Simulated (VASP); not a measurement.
VASP runs on Au2S (space group Pn-3m) share one base input (PBEsol GGA, plane waves, VASP's PBE PAW potentials (set 64)) and change the settings named in each case.

KPOINTS:
```
kpoints
0
gamma
 3 3 3
```

INCAR:
```
ALGO = Normal
EDIFF = 1E-6
ENCUT = 300
GGA = PS
ISIF = 2
ISMEAR = 0
LASPH = .True.
LCHARG = .False.
LMAXMIX = 6
LREAL = .False.
LWAVE = .False.
NELM = 100
PREC = Accurate
SIGMA = 0.01
SYSTEM = Au2S
```

**POSCAR**
```
Au2S
1
    5.3103700000     0.0000000000     0.0000000000
    0.0000000000     5.3103700000     0.0000000000
    0.0000000000     0.0000000000     5.3103700000
S Au
2 4
Direct
  0.0000000000   0.0000000000   0.0000000000
  0.5000000000   0.5000000000   0.5000000000
  0.2500000000   0.2500000000   0.7500000000
  0.2500000000   0.7500000000   0.2500000000
  0.7500000000   0.7500000000   0.7500000000
  0.7500000000   0.2500000000   0.2500000000
```

POTCAR, in this order: S Au (PBE.64 set). Program: vasp_std.

Question: The input is changed, and against the base run the pressure drops by 0.40 GPa; the band gap drops by 0.30 eV. Which change was made?
(A) GGA_COMPAT = .FALSE., LNONCOLLINEAR = .TRUE., LSORBIT = .TRUE., MAGMOM = 0.0 0.0 0.0 0.0 0.0 0.0 0.0 0.0 0.0 0.0 0.0 0.0 0.0 0.0 0.0 0.0 0.0 0.0, program vasp_ncl
(B) KPOINTS 6×6×6 Γ-centred mesh
(C) GGA removed, POTCAR S Au (LDA.64 set)

Answer: A, GGA_COMPAT = .FALSE., LNONCOLLINEAR = .TRUE., LSORBIT = .TRUE., MAGMOM = 0.0 0.0 0.0 0.0 0.0 0.0 0.0 0.0 0.0 0.0 0.0 0.0 0.0 0.0 0.0 0.0 0.0 0.0, program vasp_ncl

At this cut-off the stress carries a Pulay error, which pulls relaxed volumes low. Unless said otherwise, spin-orbit coupling is left out, though it shifts the bands of the heavy elements here.

The structure comes from a computed database's Au2S entry (Pn-3m); how it stands against other phases isn't given here. The cell was not relaxed at this level.
